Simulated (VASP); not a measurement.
Level of theory: AM05 GGA, VASP's PBE PAW potentials (set 64) (plane waves; VASP).

VASP ran on this input.

INCAR:
```
# general
SYSTEM =MoSe2
PREC   =Accurate
ENCUT  =520   # plane-wave cut-off (eV)
LREAL  =.FALSE.   # projection in real space or not
LASPH  =.TRUE.   # aspherical one-centre terms
ICHARG =11   # fixed density

# electronic loop
EDIFF  =1E-7   # SCF stop (eV)
NELM   =100   # most electronic steps
ALGO   =Normal   # blocked Davidson
LMAXMIX=4   # l cut-off of mixed one-centre charges

# smearing
ISMEAR =0
SIGMA  =0.05

# functional
GGA    =AM   # AM05

# output
LWAVE  =.FALSE.
LCHARG =.FALSE.
LORBIT =11   # lm-projected
```

### KPOINTS
```
k-points along high-symmetry lines
10
Line-mode
Reciprocal
  0.000000   0.000000   0.000000 ! GAMMA
 -0.000000   0.500000   0.000000 ! M

 -0.000000   0.500000   0.000000 ! M
 -0.333333   0.666667   0.000000 ! K

 -0.333333   0.666667   0.000000 ! K
  0.000000   0.000000   0.000000 ! GAMMA

  0.000000   0.000000   0.000000 ! GAMMA
  0.000000   0.000000   0.500000 ! A

  0.000000   0.000000   0.500000 ! A
 -0.000000   0.500000   0.500000 ! L

 -0.000000   0.500000   0.500000 ! L
 -0.333333   0.666667   0.500000 ! H

 -0.333333   0.666667   0.500000 ! H
  0.000000   0.000000   0.500000 ! A

 -0.000000   0.500000   0.500000 ! L
 -0.000000   0.500000   0.000000 ! M

 -0.333333   0.666667   0.500000 ! H
 -0.333333   0.666667   0.000000 ! K
```

POSCAR:
```
MoSe2
1
    1.6329617353    -2.8283731043     0.0000000000
    1.6329617353     2.8283731043    -0.0000000000
    0.0000000000    -0.0000000000    14.1805677094
Mo Se
2 4
Direct
  0.3333330000   0.6666670000   0.2500000000
  0.6666670000   0.3333330000   0.7500000000
  0.3333330000   0.6666670000   0.8672773476
  0.6666670000   0.3333330000   0.3672773476
  0.6666670000   0.3333330000   0.1327226524
  0.3333330000   0.6666670000   0.6327226524
```

POTCAR, in this order: Mo_sv Se (PBE.64 set). Program: vasp_std. Read from the step before: CHGCAR.

Output

### OUTCAR
```
 ion  position               nearest neighbor table
   1  0.333  0.667  0.250-   4 2.51   5 2.51   4 2.51   5 2.51   4 2.51   5 2.51
   2  0.667  0.333  0.750-   3 2.51   6 2.51   3 2.51   6 2.51   3 2.51   6 2.51
   3  0.333  0.667  0.867-   2 2.51   2 2.51   2 2.51
   4  0.667  0.333  0.367-   1 2.51   1 2.51   1 2.51
   5  0.667  0.333  0.133-   1 2.51   1 2.51   1 2.51
   6  0.333  0.667  0.633-   2 2.51   2 2.51   2 2.51
  LATTYP: Found a hexagonal cell.
 ALAT       =     3.2659238274
 C/A-ratio  =     4.3419774799
 Subroutine PRICEL returns:
 Original cell was already a primitive cell.
 Subroutine GETGRP returns: Found 24 space group operations
The static configuration has the point symmetry D_3d.
 The point group associated with its full space group is D_6h.
The dynamic configuration has the point symmetry D_3d.
 Subroutine INISYM returns: Found 24 space group operations
   k-points           NKPTS =     90   k-points in BZ     NKDIM =     90   number of bands    NBANDS=     31
   number of dos      NEDOS =    301   number of ions     NIONS =      6
   total plane-waves  NPLWV =  62208
   dimension x,y,z NGX =    24 NGY =   24 NGZ =  108
   dimension x,y,z NGXF=    48 NGYF=   48 NGZF=  216
   ions per type =               2   4
   PREC   = accura    normal or accurate (medium, high low for compatibility)
   ISTART =      0    job   : 0-new  1-cont  2-samecut
   ICHARG =     11    charge: 1-file 2-atom 10-const
   ISPIN  =      1    spin polarized calculation?
   LNONCOLLINEAR =      F non collinear calculations
   LSORBIT =      F    spin-orbit coupling
   INIWAV =      1    electr: 0-lowe 1-rand  2-diag
   ENCUT  =  520.0 eV  38.22 Ry    6.18 a.u.   6.07  6.07 26.37*2*pi/ulx,y,z
   NELM   =    100;   NELMIN=  2; NELMDL= -5     # of ELM steps
   EDIFF  = 0.1E-06   stopping-criterion for ELM
   LREAL  =      F    real-space projection
   NLSPLINE    = F    spline interpolate recip. space projectors
   LMAXMIX     =    4 max onsite mixed and CHGCAR
   VOSKOWN=      0    Vosko Wilk Nusair interpolation
   EDIFFG = 0.1E-05   stopping-criterion for IOM
   NSW    =      0    number of steps for IOM
   NBLOCK =      1;   KBLOCK =      1    inner block; outer block
...
```

### OSZICAR
```
       N       E                     dE             d eps       ncg     rms          rms(c)
DAV:   1     0.441799769952E+03    0.44180E+03   -0.29213E+04  6444   0.155E+03
DAV:   2    -0.165777235949E+02   -0.45838E+03   -0.44788E+03  7182   0.377E+02
DAV:   3    -0.403708996686E+02   -0.23793E+02   -0.23465E+02  7109   0.729E+01
DAV:   4    -0.409359829568E+02   -0.56508E+00   -0.56345E+00  7040   0.107E+01
DAV:   5    -0.409495100547E+02   -0.13527E-01   -0.13519E-01  7575   0.147E+00
DAV:   6    -0.409497662048E+02   -0.25615E-03   -0.25604E-03  7071   0.192E-01
DAV:   7    -0.409497736103E+02   -0.74055E-05   -0.74047E-05  7612   0.267E-02
DAV:   8    -0.409497737609E+02   -0.15055E-06   -0.15056E-06  6443   0.363E-03
DAV:   9    -0.409497737651E+02   -0.42055E-08   -0.41584E-08  4709   0.635E-04
   1 F= -.40949774E+02 E0= -.40949774E+02  d E =-.123078E-18
```

**OUTCAR**
```
 val. band max:        5.1586905746   @ k =   0.0000   0.0000   0.0000

 cond. band min:       6.4637929886   @ k =  -0.1852   0.3704   0.0000



 k-point     1 :       0.0000    0.0000    0.0000
  band No.  band energies     occupation
      1     -55.5345      2.00000
      2     -55.5345      2.00000
      3     -29.7784      2.00000
      4     -29.7784      2.00000
      5     -29.5583      2.00000
      6     -29.5583      2.00000
      7     -29.5583      2.00000
      8     -29.5583      2.00000
      9      -9.3015      2.00000
     10      -9.2203      2.00000
     11      -8.2687      2.00000
     12      -8.1399      2.00000
     13      -0.7232      2.00000
     14      -0.2370      2.00000
     15       2.5396      2.00000
     16       2.9617      2.00000
     17       2.9617      2.00000
     18       2.9650      2.00000
     19       2.9650      2.00000
     20       3.9239      2.00000
     21       3.9888      2.00000
     22       3.9888      2.00000
     23       3.9990      2.00000
     24       3.9990      2.00000
     25       4.4423      2.00000
     26       5.1587      2.00000
     27       8.0985      0.00000
     28       8.0990      0.00000
     29       8.1171      0.00000
     30       8.1180      0.00000
     31       8.3478      0.00000

 k-point     2 :       0.0000    0.0556    0.0000
  band No.  band energies     occupation
      1     -55.5337      2.00000
      2     -55.5337      2.00000
      3     -29.7765      2.00000
      4     -29.7765      2.00000
      5     -29.5673      2.00000
      6     -29.5672      2.00000
      7     -29.5603      2.00000
      8     -29.5603      2.00000
      9      -9.2566      2.00000
     10      -9.1756      2.00000
     11      -8.2436      2.00000
     12      -8.1163      2.00000
     13      -0.6682      2.00000
     14      -0.1822      2.00000
     15       2.4678      2.00000
     16       2.8435      2.00000
     17       2.8479      2.00000
     18       3.0068      2.00000
...
```

The density is held fixed in this step, so its total energy and stress have no physical meaning. Without a dispersion term in the relaxation, distances and binding between the weakly bound layers, chains or molecules are unreliable, and so is what depends on them.

The compound is MoSe2 in the 2H layered structure. It was relaxed first, which changed the volume by +8 %.
